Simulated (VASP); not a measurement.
A 63-atom supercell of GaSb (zinc blende) holds Sb vacancy in charge state +0. It is relaxed twice, with the total moment held at 1 and at 3 μB. Level of theory: PBE GGA, VASP's PBE PAW potentials (set 64) (plane waves; VASP). Run with PREC = Normal, LREAL = Auto, ISYM = 0, EDIFF = 1E-5, 400 eV cut-off, 1×1×1 Γ-centred mesh, Gaussian smearing of 0.050 eV, potentials Ga Sb.

The supercell is sampled at Γ alone, which is coarse: total energies, pressure and levels can be off, energies of defects by several tenths of an eV.

Problem. Which spin state lies lower, and by how much?

Solution. The state with 1 μB lies lower, by 0.46 eV.

The cell is a supercell with a defect, built from GaSb (zinc blende).
